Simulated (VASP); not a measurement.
Calculation: PBE GGA, VASP's PBE PAW potentials (set 64) (plane waves; VASP 6.6.1).

VASP ran on this input.

INCAR:
```
SYSTEM = PbO
PREC = Accurate
ENCUT = 600
EDIFF = 1E-7
NELM = 100
ALGO = Normal
LREAL = .FALSE.
LASPH = .TRUE.
ISMEAR = 0
SIGMA = 0.05
GGA = PE
LMAXMIX = 4
LWAVE = .FALSE.
LCHARG = .FALSE.
ISIF = 2
```

POSCAR:
```
PbO
1.0
  4.0566560701   0.0000000000   0.0000000000
  0.0000000000   4.0566560701   0.0000000000
  0.0000000000   0.0000000000   5.4520768857
Pb O
2 2
Cart
  2.0283280350   0.0000000000   4.2606506936
  4.0066560701   2.0283280350   1.1914261921
  2.0283280350   2.0283280350   5.4520768857
  4.0566560701   0.0000000000   5.4520768857
```

KPOINTS:
```
K-points
0
gamma
6 6 4
```

POTCAR, in this order: Pb_d O (PBE.64 set). Program: vasp_std.

Without a dispersion term in the relaxation, distances and binding between the weakly bound layers, chains or molecules are unreliable, and so is what depends on them. Unless said otherwise, spin-orbit coupling is left out, though it shifts the bands of the heavy elements here.

Task: What does the run give for the energy per atom (σ→0), largest force, band gap (on the k-mesh)?

Result: 
```yaml
energy per atom (σ→0): -5.379 eV/atom
band gap (on the k-mesh): 1.68 eV
largest_force: 0.202 eV/Å
```

OSZICAR:
```
...
DAV:  13    -0.215149107178E+02    0.40874E-04   -0.60981E-04  4360   0.214E-01    0.173E-02
DAV:  14    -0.215149050857E+02    0.56322E-05   -0.10537E-04  4096   0.946E-02    0.402E-03
DAV:  15    -0.215149053048E+02   -0.21918E-06   -0.55804E-06  3408   0.163E-02    0.280E-03
DAV:  16    -0.215149052701E+02    0.34726E-07   -0.25953E-06  3408   0.165E-02    0.131E-03
DAV:  17    -0.215149055914E+02   -0.32133E-06   -0.41969E-07  2512   0.627E-03    0.386E-04
DAV:  18    -0.215149057006E+02   -0.10920E-06   -0.51060E-08  1728   0.217E-03    0.145E-04
DAV:  19    -0.215149056841E+02    0.16501E-07   -0.16999E-08  1640   0.202E-03
   1 F= -.21514906E+02 E0= -.21514906E+02  d E =-.997125E-16
```

The compound is PbO in the litharge structure. This cell was strained or had an atom moved on purpose.
